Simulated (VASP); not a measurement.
VASP runs on Hf (hcp) share one base input (PBE GGA, plane waves, VASP's PBE PAW potentials (set 64)) and change the settings named in each case.

**INCAR**
```
NELM=100   # most electronic steps
ISMEAR=1
LREAL=F   # projection in real space or not
ALGO=Normal   # blocked Davidson
GGA=PE   # PBE
ISIF=2
LASPH=T
LWAVE=F
SYSTEM=Hf
LCHARG=F
LMAXMIX=6   # l cut-off of mixed one-centre charges
EDIFF=1E-6   # SCF stop (eV)
ENCUT=400   # plane-wave cut-off (eV)
PREC=Accurate
SIGMA=0.1   # width (eV)
```

### POSCAR
```
Hf
3.2292880
  0.4816872945  -0.8763430205   0.0000000000
  0.4816872945   0.8763430205   0.0000000000
  0.0000000000   0.0000000000   1.5683218716
Hf
2
Cart
  0.4816872945   0.2921149244   0.3920804679
  0.5003025817  -0.2921149244   1.1762414037
```

### KPOINTS
```
Automatic mesh
0
Gamma
12 12 7
0 0 0
```

POTCAR, in this order: Hf_pv (PBE.64 set). Program: vasp_std.

| change | E(σ→0) (eV/atom) | pressure (GPa) | largest force (eV/Å) | −TS (eV) | irreducible k-points |
|---|---|---|---|---|---|
| base run | -9.9096 | 0.72 | 0.184 | 0.0006 | 296 |
| KPOINTS 2×2×1 Γ-centred mesh | -10.3798 | -4.73 | 0.253 | -0.0073 | 4 |
| KPOINTS 3×3×2 Γ-centred mesh | -9.9308 | 0.50 | 0.234 | 0.0027 | 10 |
| KPOINTS 7×7×4 Γ-centred mesh | -9.9105 | 0.87 | 0.207 | 0.0003 | 75 |
| KPOINTS 8×8×5 Γ-centred mesh | -9.9098 | 0.82 | 0.189 | -0.0004 | 102 |
| KPOINTS 11×11×6 Γ-centred mesh | -9.9094 | 0.75 | 0.180 | -0.0002 | 244 |
| KPOINTS 13×13×8 Γ-centred mesh | -9.9098 | 0.68 | 0.192 | 0.0002 | 425 |
 Unless said otherwise, spin-orbit coupling is left out, though it shifts the bands of the heavy elements here.

Left out are runs that ran out of time, are held back, or changed the cell or the kind of run, fixed moments of cells without a moment, rows past the twelfth, gaps on odd meshes, pressures of charged cells and columns that move by less than the noise.

The compound is Hf in the hcp structure. The cell was not relaxed at this level, it is distorted from the ideal structure.
